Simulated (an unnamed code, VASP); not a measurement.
Two plane-wave programs on PdAu3

```
Pd Au
1.0
     3.99001    0.00000    0.00000
     0.00000    3.99001    0.00000
     0.00000    0.00000    3.99001
Pd Au
1 3
Cartesian
  0.0000 0.0000 0.0000
  0.0000 1.9950 1.9950
  1.9950 0.0000 1.9950
  1.9950 1.9950 0.0000
```

The cell was built by a generator and needn't be a form met in nature.

Alike in both runs: functional LDA; k mesh 5 × 5 × 5; occupations fermi-dirac, width 0.0102 eV; no spin polarisation.

The unnamed code relaxed the structure, and its values are those at the end. VASP's run is a single point on that final structure, the one shown.

|  | VASP | unnamed code |
| --- | --- | --- |
| version | VASP 6.6.1 | unnamed code |
| potentials or method | VASP PAW LDA potentials, release 64 (Pd, Au) | PAW plane waves |
| plane-wave cutoff (eV) | 520 | 420 |
| valence electrons in the cell | 43 | 75 |

```tsv
	VASP	unnamed code	unnamed code less VASP
gap on the k mesh at the Fermi level (eV)	none	none	-
pressure (GPa)	0.5	0.0	-0.53
```

A gap of «none» marks a metal or a gap that the smearing closes. The two sets of potentials don't hold the same shells in valence.

Spin-orbit coupling is left out, which matters for the levels of Au.

Cost of the runs:

|  | unnamed code | VASP |
| --- | --- | --- |
| wall time | 10 s | not given |
| run on | 1 thread | 1 core |
| processor | Arm Neoverse V1 | Intel Xeon Platinum 8488C (Sapphire Rapids) |
| launch command | `dft run input.yaml --threads 1 --pin off --max-ram 2560MiB --backend cpu --events-out ev --progress --plain --runs-dir out` | `mpirun -np 1 vasp_std > vasp.out` |

Each time is that of a single run on a shared host, so it is rough. The unnamed code's time covers its whole relaxation, of 5 steps. The unnamed code was a development build. These times show the scale of the cost.
